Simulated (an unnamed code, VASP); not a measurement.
# WS2 in two plane-wave programs, part 2 of 2

Aim: how closely do two programs agree when they are given the same cell, functional and k mesh? The cell is generated by rule, not measured, and may not be a known phase. Of the first pair: The structure shown is the start of the unnamed-code relaxation below; VASP solves that cell, so the two are compared at the walk's first step.

VASP 6.6.1 and the unnamed code.

So far: The starting structure; the unnamed code: relaxation, r2SCAN with D3(BJ); VASP: single point, r2SCAN with D3(BJ), start cell, pair 1.

## (4) Differences

Known differences besides the potentials themselves: VASP keeps PBE cores, the unnamed code makes them for the functional; fixed occupations in the unnamed code, narrow Gaussian smearing in VASP; the data sets hold 78 valence electrons in the unnamed code (on its default PAW (the set named soft_2) files) and 54 in VASP; the cutoff is 500 eV in the unnamed code and 580 eV in VASP. Total energies have different zeros and are not compared.

Forces (eV/Å; atoms numbered as in POSCAR):

| atom | unnamed code x, y, z | VASP x, y, z |
| --- | --- | --- |
| S1 | 0.000, 0.000, 0.655 | 0.000, 0.000, 0.727 |
| S2 | 0.000, 0.000, -0.641 | 0.000, 0.000, -0.712 |
| S3 | 0.000, 0.000, 0.655 | 0.000, 0.000, 0.727 |
| S4 | 0.000, 0.000, -0.641 | 0.000, 0.000, -0.712 |
| S5 | 0.000, 0.000, 0.655 | 0.000, 0.000, 0.727 |
| S6 | 0.000, 0.000, -0.641 | 0.000, 0.000, -0.712 |
| W7 | 0.000, 0.000, -0.014 | 0.000, 0.000, -0.015 |
| W8 | 0.000, 0.000, -0.014 | 0.000, 0.000, -0.015 |
| W9 | 0.000, 0.000, -0.014 | 0.000, 0.000, -0.015 |

The forces differ by 34 meV/Å r.m.s., which is 10.0 % of the r.m.s. force of 0.339 eV/Å (both taken over all components).

## (5) the unnamed code: relaxation, r2SCAN with D3(BJ)

This run makes the geometry at which the two programs are then compared. The cell compared in this pair holds 166.69 Å³, against 167.67 Å³ for the pair before.

The structure compared here is the end of the unnamed-code relaxation.

This is the run of step 2 again, met here at its other cell.

## (6) VASP: single point, r2SCAN with D3(BJ), cell relaxed in part, pair 2

The same cell, functional and mesh now go to VASP, with its own data sets.

Contents of INCAR:

```
SYSTEM = WS2
PREC = Accurate
ENCUT = 660
EDIFF = 1E-06
NELM = 120
ISMEAR = 0
SIGMA = 0.01
LREAL = .FALSE.
ALGO = Normal
METAGGA = R2SCAN
IVDW = 12
VDW_S6 = 1
VDW_S8 = 0.78981345
VDW_A1 = 0.49484001
VDW_A2 = 5.73083694
LASPH = .TRUE.
NBANDS = 36
LORBIT = 11
LWAVE = .FALSE.
LCHARG = .FALSE.
ISIF = 2
GGA_COMPAT = .FALSE.
EFERMI = MIDGAP
LMIXTAU = .TRUE.
KPAR = 2
```

Contents of POSCAR:

```
WS2
1.0
    3.2350000000      0.0000000000      0.0000000000
   -1.6175000000      2.8015921812      0.0000000000
    0.0000000000      0.0000000000     18.3919092382
S W
6 3
Direct
    0.3333333333      0.6666666667      0.0012597130
    0.3333333333      0.6666666667      0.1684829935
    0.0000000000      0.0000000000      0.3345930463
    0.0000000000      0.0000000000      0.5018163269
    0.6666666667      0.3333333333      0.6679263796
    0.6666666667      0.3333333333      0.8351496602
    0.0000000000      0.0000000000      0.0848518881
    0.6666666667      0.3333333333      0.4181852214
    0.3333333333      0.6666666667      0.7515185548
```

Contents of KPOINTS:

```
Automatic mesh
0
Gamma
8 8 2
0 0 0
```

The projector-augmented-wave data sets are S and W (PBE family, release 64).

Run with:

```
$ mpirun -np 2 vasp_std
```

Numbers of over 12 decimals in the logs are rounded to 6 here.

What it wrote:

```text
[banner, memory and clock lines left out]
running    2 mpi-ranks, on    1 nodes
[...]
[... a notice as in an earlier step ...]

 LDA part: xc-table for (None), standard interpolation
 POSCAR, INCAR and KPOINTS ok, starting setup
[...]
entering main loop
       N       E                     dE             d eps       ncg     rms          rms(c)
DAV:   1     0.195899535075E+03    0.19590E+03   -0.28380E+04  1440   0.166E+03
DAV:   2    -0.188820103137E+03   -0.38472E+03   -0.36858E+03  1876   0.327E+02
DAV:   3    -0.220026023800E+03   -0.31206E+02   -0.30837E+02  1832   0.860E+01
DAV:   4    -0.220923654850E+03   -0.89763E+00   -0.89282E+00  2000   0.157E+01
[...]
DAV:  39    -0.210384806578E+03    0.28147E-05   -0.25192E-06  1272   0.129E-02    0.116E-02
DAV:  40    -0.210384816285E+03   -0.97073E-05   -0.57376E-06  1552   0.180E-02    0.318E-03
DAV:  41    -0.210384815526E+03    0.75902E-06   -0.71270E-07   848   0.730E-03
   1 F= -.21213296E+03 E0= -.21213296E+03  d E =0.000000E+00
```

Parts of OUTCAR (step 6):

```text
 Edisp (eV)   -1.74814

  Total      -7.02791    -7.02791    -0.66032     0.00000     0.00000     0.00000
  in kB     -67.55081   -67.55081    -6.34690     0.00000     0.00000     0.00000
  external pressure =      -47.15 kB  Pullay stress =        0.00 kB

 POSITION                                       TOTAL-FORCE (eV/Angst)
 -----------------------------------------------------------------------------------
     -0.00000      1.86773      0.02317         0.000000      0.000000      0.065455
     -0.00000      1.86773      3.09872         0.000000     -0.000000     -0.064978
      0.00000      0.00000      6.15380         0.000000      0.000000      0.065455
      0.00000      0.00000      9.22936        -0.000000      0.000000     -0.064978
      1.61750      0.93386     12.28444         0.000000     -0.000000      0.065455
      1.61750      0.93386     15.36000        -0.000000      0.000000     -0.064978
      0.00000      0.00000      1.56059         0.000000     -0.000000     -0.000477
      1.61750      0.93386      7.69122         0.000000     -0.000000     -0.000477
     -0.00000      1.86773     13.82186         0.000000     -0.000000     -0.000477
 -----------------------------------------------------------------------------------
    total drift:                               -0.000000      0.000000     -0.000207

  FREE ENERGIE OF THE ION-ELECTRON SYSTEM (eV)
  ---------------------------------------------------
  free  energy   TOTEN  =      -212.1329589797 eV

  energy  without entropy=     -212.1329589797  energy(sigma->0) =     -212.13295898

[... 1 part as in an earlier step ...]

[... 2 further parts left out ...]
[key lines of the parts left out:]
E-fermi :   6.4955
```

The run ends at a pressure of -4.71 GPa, with forces up to 0.065 eV/Å.

## (7) Differences

What differs besides the data sets and the points named for the pairs above, as far as they apply: the data sets hold 78 valence electrons in the unnamed code (on its default PAW (the set named soft_2) files) and 54 in VASP; the cutoff is 500 eV in the unnamed code and 660 eV in VASP; the unnamed code's pressure holds a Pulay correction, VASP's none. Total energies have different zeros and are not compared.

Compared:

| quantity | unnamed code | VASP | difference |
| --- | --- | --- | --- |
| pressure (GPa) | -4.03 | -4.71 | +0.69 |
| gap on the k mesh (eV) | 1.035 | 1.054 | -0.019 |

Forces (eV/Å; atoms numbered as in POSCAR):

| atom | unnamed code x, y, z | VASP x, y, z |
| --- | --- | --- |
| S1 | 0.000, 0.000, 0.000 | 0.000, 0.000, 0.065 |
| S2 | 0.000, 0.000, 0.000 | 0.000, 0.000, -0.065 |
| S3 | 0.000, 0.000, 0.000 | 0.000, 0.000, 0.065 |
| S4 | 0.000, 0.000, 0.000 | 0.000, 0.000, -0.065 |
| S5 | 0.000, 0.000, 0.000 | 0.000, 0.000, 0.065 |
| S6 | 0.000, 0.000, 0.000 | 0.000, 0.000, -0.065 |
| W7 | 0.000, 0.000, 0.000 | 0.000, 0.000, 0.000 |
| W8 | 0.000, 0.000, 0.000 | 0.000, 0.000, 0.000 |
| W9 | 0.000, 0.000, 0.000 | 0.000, 0.000, 0.000 |

The forces differ by 31 meV/Å r.m.s., where the r.m.s. force is 0.000 eV/Å in the unnamed code and 0.031 eV/Å in VASP: the atoms lie near their places of rest in the unnamed code, so a percentage would say little (all taken over all components). A gap on the mesh is an upper bound, since the band edges may lie between its points; neither run holds spin-orbit coupling, which can move the band edges of a compound of W.

## (8) What came out

```yaml
r_m_s_force_difference_single_point_r2scan_with_d3_bj_start_cell_pair_1: 10.0 % of the r.m.s. force
r_m_s_force_difference_single_point_r2scan_with_d3_bj_cell_relaxed_in_part_pair_2: 31 meV/Å
difference_in_pressure_single_point_r2scan_with_d3_bj_cell_relaxed_in_part_pair_2: 0.69 GPa
```

In words: The r.m.s. force difference is 10.0 % of the r.m.s. force (single point, r2SCAN with D3(BJ), start cell, pair 1), beyond the 3 % picked in this series as the mark of a large difference. The data sets hold unlike numbers of valence electrons (78 in the unnamed code and 54 in VASP), so part of the differences may come from the potentials. What causes the difference of the single point, r2SCAN with D3(BJ), start cell, pair 1 pair stays open here. What causes the difference of the single point, r2SCAN with D3(BJ), cell relaxed in part, pair 2 pair stays open here. Such differences can come from data sets, numerical settings and the points named under the comparisons, not from the functional's error against experiment.

[Lines on the potential files, build, host, timing and source positions are cut from VASP's logs without a mark.]

[Logs are printed without paths, hosts, clocks, repeated set-up lines and the standing remarks that a program may print on its own settings, such as how far it seeks lower states.]

[Hosts, paths, dates, database ids (printed as entryN), source tags and the programs' standing remarks are cut or masked in the printed files.]

[VASP runs that did not converge can be left out without a line of their own.]
